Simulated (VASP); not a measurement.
Computed with PBEsol GGA, VASP's PBE PAW potentials (set 64) (plane waves; VASP).

VASP ran on this input.

File POSCAR:
```
TiS2
3.3446180
  0.5000000222  -0.8660255473   0.0000000000
  0.5000000222   0.8660255473   0.0000000000
  0.0000000000   0.0000000000   1.6765188231
Ti S
1 2
direct
  0.0000000000   0.0000000000   0.0000000000
  0.3333330000   0.6666670000   0.2639479904
  0.6666670000   0.3333330000   0.7449689332
```

**KPOINTS**
```
kpoints
0
gamma
10 10 6
```

### INCAR
```
SYSTEM = TiS2
PREC = Accurate; ENCUT = 480; LREAL = .FALSE.
LASPH = .TRUE.
EDIFF = 1E-7; NELM = 100; ALGO = Normal
LMAXMIX = 4
ISMEAR = 1; SIGMA = 0.1
GGA = PS
ISIF = 2
LWAVE = .FALSE.; LCHARG = .FALSE.
```

POTCAR, in this order: Ti_sv S (PBE.64 set). Program: vasp_std.

The resulting files:

File OSZICAR:
```
       N       E                     dE             d eps       ncg     rms          rms(c)
DAV:   1     0.196507387040E+03    0.19651E+03   -0.11324E+04  2304   0.143E+03
DAV:   2    -0.461274296003E+01   -0.20112E+03   -0.19892E+03  2512   0.375E+02
DAV:   3    -0.241700849291E+02   -0.19557E+02   -0.19369E+02  3744   0.106E+02
DAV:   4    -0.246516014148E+02   -0.48152E+00   -0.48137E+00  2936   0.171E+01
DAV:   5    -0.246704405031E+02   -0.18839E-01   -0.18838E-01  3760   0.291E+00    0.152E+01
DAV:   6    -0.222788417006E+02    0.23916E+01   -0.40710E+01  3136   0.524E+01    0.111E+01
DAV:   7    -0.214009432217E+02    0.87790E+00   -0.21104E+01  3280   0.327E+01    0.571E+00
DAV:   8    -0.211774552104E+02    0.22349E+00   -0.36710E+00  2912   0.154E+01    0.262E+00
DAV:   9    -0.211250867038E+02    0.52369E-01   -0.37804E-01  2992   0.504E+00    0.700E-01
DAV:  10    -0.211240348160E+02    0.10519E-02   -0.38906E-02  2952   0.169E+00    0.356E-01
DAV:  11    -0.211255295124E+02   -0.14947E-02   -0.24594E-02  3280   0.113E+00    0.326E-01
DAV:  12    -0.211238444991E+02    0.16850E-02   -0.89371E-03  3248   0.674E-01    0.646E-02
DAV:  13    -0.211238419159E+02    0.25832E-05   -0.22258E-04  2808   0.117E-01    0.235E-02
DAV:  14    -0.211238377275E+02    0.41884E-05   -0.24650E-05  3616   0.320E-02    0.101E-02
DAV:  15    -0.211238372949E+02    0.43268E-06   -0.12483E-06  2728   0.925E-03    0.467E-03
DAV:  16    -0.211238373135E+02   -0.18695E-07   -0.13946E-06  3176   0.650E-03    0.175E-03
DAV:  17    -0.211238373027E+02    0.10820E-07   -0.42131E-08  1504   0.158E-03
   1 F= -.21123837E+02 E0= -.21123851E+02  d E =0.405412E-04
```

File OUTCAR:
```
------------------------ aborting loop because EDIFF is reached ----------------------------------------
  FORCE on cell =-STRESS in cart. coord.  units (eV):
  Direction    XX          YY          ZZ          XY          YZ          ZX
  --------------------------------------------------------------------------------------
  Total       -0.4215118     -0.4215119     -0.8553677      0.0000000      0.0000000      0.0000000
  in kB      -12.4320177    -12.4320207    -25.2281085      0.0000000      0.0000000      0.0000000
  external PRESSURE =     -16.6973823 kB  Pullay stress =       0.0000000 kB
  volume of cell :       54.32
      direct lattice vectors                 reciprocal lattice vectors
     1.672309074 -2.896524634  0.000000000     0.298987793 -0.172620662  0.000000000
     1.672309074  2.896524634  0.000000000     0.298987793  0.172620662  0.000000000
     0.000000000  0.000000000  5.607315033     0.000000000  0.000000000  0.178338473
 POSITION                                       TOTAL-FORCE (eV/Angst)
 -----------------------------------------------------------------------------------
      0.00000      0.00000      0.00000        -0.000000      0.000000      0.359140
      1.67231      0.96551      1.48004         0.000000     -0.000000     -0.523296
      1.67231     -0.96551      4.17728        -0.000000      0.000000      0.164156
 -----------------------------------------------------------------------------------
    total drift:                                0.000000     -0.000012     -0.000010
  FREE ENERGIE OF THE ION-ELECTRON SYSTEM (eV)
  ---------------------------------------------------
  free  energy   TOTEN  =       -21.1238373027 eV

  energy  without entropy=      -21.1238778440  energy(sigma->0) =      -21.12385082
```
(Selected blocks of OUTCAR.)

Without a dispersion term in the relaxation, distances and binding between the weakly bound layers, chains or molecules are unreliable, and so is what depends on them.

The compound is TiS2 in the 1T layered structure. This cell was strained or had an atom moved on purpose.
